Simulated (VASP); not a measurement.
Level of theory: PBE GGA, VASP's PBE PAW potentials (set 64) (plane waves; VASP).

Input for VASP

**INCAR**
```
! general
SYSTEM =Ni, (111) planes slid
PREC   =Normal
ENCUT  =400
LREAL  =Auto
LASPH  =T
SYMPREC=1E-4

! electronic loop
EDIFF  =1E-5
NELM   =100
NELMIN =4
ALGO   =Normal
LMAXMIX=4

! smearing
ISMEAR =1
SIGMA  =0.1

! functional
GGA    =PE

! spin
ISPIN  =2
MAGMOM =9*0.7

! ions
IBRION =2
NSW    =40
ISIF   =2
EDIFFG =-0.03

! output
LWAVE  =T
LCHARG =F
LORBIT =10
```

File KPOINTS:
```
Automatic mesh
0
Gamma
14 14 2
0 0 0
```

**POSCAR**
```
Ni, (111) planes slid
1.0
  2.4890160000   0.0000000000   0.0000000000
 -1.2445080000   2.1555510000   0.0000000000
  1.2445080000   0.7185170000  18.2904570000
Ni
9
direct
 -0.0000670000  -0.0000330000   0.0001000000
  0.5925260000   0.2962630000   0.1112110000
  0.1851190000   0.5925590000   0.2223220000
 -0.2222890000  -0.1111440000   0.3334330000
  0.3703040000   0.1851520000   0.4445440000
 -0.0371040000   0.4814480000   0.5556560000
 -0.4445110000  -0.2222560000   0.6667670000
  0.1480810000   0.0740410000   0.7778780000
 -0.2593260000   0.3703370000   0.8889890000
```

POTCAR, in this order: Ni (PBE.64 set). Program: vasp_std.

The run wrote:

### OSZICAR
```
       N       E                     dE             d eps       ncg     rms          rms(c)
DAV:   1     0.621783637396E+03    0.62178E+03   -0.32292E+04 24408   0.189E+03
DAV:   2    -0.356267008610E+01   -0.62535E+03   -0.60143E+03 24168   0.390E+02
DAV:   3    -0.573214566070E+02   -0.53759E+02   -0.48066E+02 24698   0.149E+02
DAV:   4    -0.583851635409E+02   -0.10637E+01   -0.10575E+01 26455   0.244E+01
DAV:   5    -0.584135472908E+02   -0.28384E-01   -0.28381E-01 34687   0.273E+00    0.298E+01
DAV:   6    -0.521019645949E+02    0.63116E+01   -0.90798E+01 24876   0.955E+01    0.186E+01
DAV:   7    -0.502276670665E+02    0.18743E+01   -0.17648E+01 27410   0.501E+01    0.193E+01
DAV:   8    -0.567505726764E+02   -0.65229E+01   -0.22936E+01 28013   0.954E+01    0.352E+01
DAV:   9    -0.512965543897E+02    0.54540E+01   -0.32083E+01 37045   0.622E+01    0.198E+01
DAV:  10    -0.508871986216E+02    0.40936E+00   -0.12195E+01 28597   0.528E+01    0.218E+01
DAV:  11    -0.517916017491E+02   -0.90440E+00   -0.15404E+01 31195   0.540E+01    0.273E+01
DAV:  12    -0.493310832868E+02    0.24605E+01   -0.61329E+00 28040   0.330E+01    0.117E+01
DAV:  13    -0.493251851879E+02    0.58981E-02   -0.65685E-01 29942   0.174E+01    0.108E+01
DAV:  14    -0.492410425112E+02    0.84143E-01   -0.40641E-01 27252   0.117E+01    0.806E+00
DAV:  15    -0.491574465105E+02    0.83596E-01   -0.47387E-01 34667   0.104E+01    0.307E+00
DAV:  16    -0.491619249562E+02   -0.44784E-02   -0.94220E-02 27091   0.286E+00    0.202E+00
DAV:  17    -0.491666642492E+02   -0.47393E-02   -0.24735E-02 28396   0.244E+00    0.147E+00
DAV:  18    -0.491758453602E+02   -0.91811E-02   -0.23857E-02 29381   0.163E+00    0.180E+00
DAV:  19    -0.491764624140E+02   -0.61705E-03   -0.94247E-03 28358   0.125E+00    0.128E+00
DAV:  20    -0.491747142957E+02    0.17481E-02   -0.11476E-02 39342   0.149E+00    0.573E-01
DAV:  21    -0.491751482360E+02   -0.43394E-03   -0.23815E-03 30714   0.428E-01    0.593E-01
DAV:  22    -0.491753895052E+02   -0.24127E-03   -0.12319E-03 31942   0.435E-01    0.461E-01
DAV:  23    -0.491753860115E+02    0.34937E-05   -0.96792E-04 29647   0.443E-01    0.372E-01
DAV:  24    -0.491753169405E+02    0.69071E-04   -0.31032E-04 32069   0.243E-01    0.266E-01
DAV:  25    -0.491753953130E+02   -0.78372E-04   -0.23984E-04 25584   0.196E-01    0.186E-01
DAV:  26    -0.491754920063E+02   -0.96693E-04   -0.17464E-04 26689   0.170E-01    0.119E-01
DAV:  27    -0.491755048604E+02   -0.12854E-04   -0.12328E-04 24674   0.141E-01    0.503E-02
DAV:  28    -0.491755014223E+02    0.34381E-05   -0.47585E-05 17451   0.732E-02
   1 F= -.49175501E+02 E0= -.49174962E+02  d E =-.491755E+02  mag=     5.5658
       N       E                     dE             d eps       ncg     rms          rms(c)
DAV:   1    -0.491759590973E+02   -0.45424E-03   -0.18068E-01 24249   0.177E+00    0.140E-01
DAV:   2    -0.491854793683E+02   -0.95203E-02   -0.39405E-02 32538   0.248E+00    0.198E+00
DAV:   3    -0.491780050194E+02    0.74743E-02   -0.46645E-02 28644   0.248E+00    0.910E-01
DAV:   4    -0.491762062937E+02    0.17987E-02   -0.96620E-03 37551   0.117E+00    0.169E-01
DAV:   5    -0.491764270760E+02   -0.22078E-03   -0.16301E-03 32557   0.618E-01    0.284E-01
DAV:   6    -0.491761721350E+02    0.25494E-03   -0.98832E-04 27570   0.532E-01    0.450E-02
DAV:   7    -0.491761786396E+02   -0.65046E-05   -0.91096E-05 24033   0.137E-01
   2 F= -.49176179E+02 E0= -.49175656E+02  d E =-.677217E-03  mag=     5.5650
       N       E                     dE             d eps       ncg     rms          rms(c)
DAV:   1    -0.491759648294E+02    0.20731E-03   -0.39739E-01 24249   0.263E+00    0.192E-01
DAV:   2    -0.491916077693E+02   -0.15643E-01   -0.66278E-02 32660   0.321E+00    0.252E+00
DAV:   3    -0.491793422916E+02    0.12265E-01   -0.77534E-02 29667   0.320E+00    0.115E+00
DAV:   4    -0.491764874724E+02    0.28548E-02   -0.15174E-02 35719   0.149E+00    0.212E-01
DAV:   5    -0.491769103735E+02   -0.42290E-03   -0.30692E-03 31396   0.870E-01    0.385E-01
DAV:   6    -0.491764432856E+02    0.46709E-03   -0.17724E-03 27446   0.723E-01    0.717E-02
DAV:   7    -0.491764990425E+02   -0.55757E-04   -0.42697E-04 28155   0.351E-01    0.138E-01
DAV:   8    -0.491764199586E+02    0.79084E-04   -0.27162E-04 26364   0.291E-01    0.244E-02
DAV:   9    -0.491764211996E+02   -0.12410E-05   -0.25554E-05 13264   0.618E-02
   3 F= -.49176421E+02 E0= -.49175918E+02  d E =-.919777E-03  mag=     5.5645
       N       E                     dE             d eps       ncg     rms          rms(c)
DAV:   1    -0.491764134258E+02    0.65328E-05   -0.30512E-02 24247   0.730E-01    0.570E-02
DAV:   2    -0.491791108352E+02   -0.26974E-02   -0.10882E-02 32476   0.123E+00    0.108E+00
DAV:   3    -0.491766314839E+02    0.24794E-02   -0.11855E-02 29202   0.122E+00    0.284E-01
DAV:   4    -0.491764488082E+02    0.18268E-03   -0.96329E-04 34771   0.397E-01    0.490E-02
DAV:   5    -0.491764655555E+02   -0.16747E-04   -0.14699E-04 25721   0.176E-01    0.704E-02
DAV:   6    -0.491764486447E+02    0.16911E-04   -0.81707E-05 17481   0.158E-01    0.205E-02
DAV:   7    -0.491764537501E+02   -0.51054E-05   -0.31610E-05 12334   0.101E-01
   4 F= -.49176454E+02 E0= -.49175947E+02  d E =-.952328E-03  mag=     5.5643
```

File OUTCAR:
```
------------------------ aborting loop because EDIFF is reached ----------------------------------------
  FORCE on cell =-STRESS in cart. coord.  units (eV):
  Direction    XX          YY          ZZ          XY          YZ          ZX
  --------------------------------------------------------------------------------------
  Total       -0.6057194     -0.6057193     -0.2411266     -0.0000000      0.0000000      0.0000000
  in kB       -9.8894356     -9.8894348     -3.9368164     -0.0000000      0.0000000      0.0000000
  external PRESSURE =      -7.9052289 kB  Pullay stress =       0.0000000 kB
  volume of cell :       98.13
      direct lattice vectors                 reciprocal lattice vectors
     2.489016000  0.000000000  0.000000000     0.401765196  0.231959253 -0.036448880
    -1.244508000  2.155551000  0.000000000     0.000000000  0.463918506 -0.018224440
     1.244508000  0.718517000 18.290457000     0.000000000  0.000000000  0.054673320
 POSITION                                       TOTAL-FORCE (eV/Angst)
 -----------------------------------------------------------------------------------
      1.24451      2.15555      0.00889         0.000000      0.000000     -0.004701
      1.24451      0.71852      2.03995         0.000000     -0.000000      0.021512
      0.00000      1.43703      4.06421        -0.000000      0.000000      0.029021
      1.24451      2.15555      6.09909         0.000000      0.000000     -0.008526
      1.24451      0.71852      8.13091        -0.000000     -0.000000      0.000000
      2.48902      1.43703     10.16276        -0.000000     -0.000000      0.008526
      1.24451      2.15555     12.19763         0.000000      0.000000     -0.029021
      1.24451      0.71852     14.22190        -0.000000      0.000000     -0.021512
      2.48902      1.43703     16.25295        -0.000000     -0.000000      0.004701
 -----------------------------------------------------------------------------------
    total drift:                                0.000097     -0.000132     -0.000587
  FREE ENERGIE OF THE ION-ELECTRON SYSTEM (eV)
  ---------------------------------------------------
  free  energy   TOTEN  =       -49.1764537501 eV

  energy  without entropy=      -49.1749343945  energy(sigma->0) =      -49.17594730

 total charge

# of ion       s       p       d       tot
------------------------------------------
    1        0.495   0.493   8.312   9.300
    2        0.497   0.498   8.310   9.305
    3        0.497   0.498   8.312   9.307
    4        0.497   0.496   8.310   9.302
    5        0.497   0.496   8.311   9.303
    6        0.497   0.496   8.310   9.302
    7        0.497   0.498   8.312   9.307
    8        0.497   0.498   8.310   9.305
    9        0.495   0.493   8.312   9.300
--------------------------------------------------
tot          4.470   4.465  74.798  83.733

 magnetization (x)

# of ion       s       p       d       tot
------------------------------------------
    1       -0.006  -0.025   0.675   0.644
    2       -0.006  -0.025   0.663   0.632
    3       -0.007  -0.026   0.658   0.626
    4       -0.007  -0.026   0.656   0.623
    5       -0.007  -0.026   0.659   0.625
    6       -0.007  -0.026   0.656   0.623
    7       -0.007  -0.026   0.658   0.626
    8       -0.006  -0.025   0.663   0.632
    9       -0.006  -0.025   0.675   0.644
--------------------------------------------------
tot         -0.059  -0.229   5.964   5.676

 reached required accuracy - stopping structural energy minimisation
```
(Selected blocks of OUTCAR.)

### CONTCAR
```
Ni, (111) planes slid
   1.00000000000000
     2.4890159999999999    0.0000000000000000    0.0000000000000000
    -1.2445079999999999    2.1555510000000000    0.0000000000000000
     1.2445079999999999    0.7185170000000000   18.2904570000000000
  Ni
     9
Direct
     0.9996755701797000    0.9998382850898486    0.0004861447304514
     0.5923128780673859    0.2961564390336965    0.1115306828989177
     0.1851976325462088    0.5925983162731056    0.2222040511806856
     0.7776947286210155    0.8888478643105066    0.3334574070684709
     0.3703039999999973    0.1851520000000022    0.4445440000000005
     0.9629122713789816    0.4814561356894908    0.5556315929315276
     0.5554103674537929    0.7777046837268943    0.6668849488193128
     0.1482941219326113    0.0741475609663079    0.7775583171010808
     0.7409314298202971    0.3704657149101486    0.8886028552695541
```

The cell is a supercell, built from Ni (fcc).
